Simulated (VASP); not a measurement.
Data:

```
CELL_PARAMETERS angstrom
      0.00000     3.13209     3.13209
      3.13209     0.00000     3.13209
      3.13209     3.13209     0.00000
ATOMIC_POSITIONS crystal
  Hg 0.00000 0.00000 0.00000
  Te 0.25000 0.25000 0.25000
```

The numbers are results of PBE GGA, VASP's PBE PAW potentials (set 64) (plane waves; VASP), not measurements. Numerical set-up: 500 eV cut-off, 10×10×10 Γ-centred mesh, first-order Methfessel-Paxton smearing of 0.10 eV, potentials Hg Te.

Energy and stress use the plane-wave basis of the starting cell.

The ions, cell shape and volume at an external pressure of 20.0 GPa are relaxed. Predict the relaxed structure.

```
CELL_PARAMETERS angstrom
      0.00000     3.02782     3.02782
      3.02782     0.00000     3.02782
      3.02782     3.02782     0.00000
ATOMIC_POSITIONS crystal
  Hg 0.00000 0.00000 0.00000
  Te 0.25000 0.25000 0.25000
```
Space group F-43m (216), at a tolerance of 0.03 Å.

How do energy and volume change from the first to the last step?

The energy (σ→0) changes by +269.5 meV/atom and the volume by -9.7 %, in 5 ionic steps.

The compound is HgTe in the zinc blende structure. This run relaxes it under an external pressure of 20 GPa, from a cell already compressed to about 9.9 GPa, so the changes aren't counted from zero pressure. Real HgTe turns into denser phases well below 20 GPa, so zinc blende is hypothetical here. Symmetry was kept, so distortions that lower it aren't found.
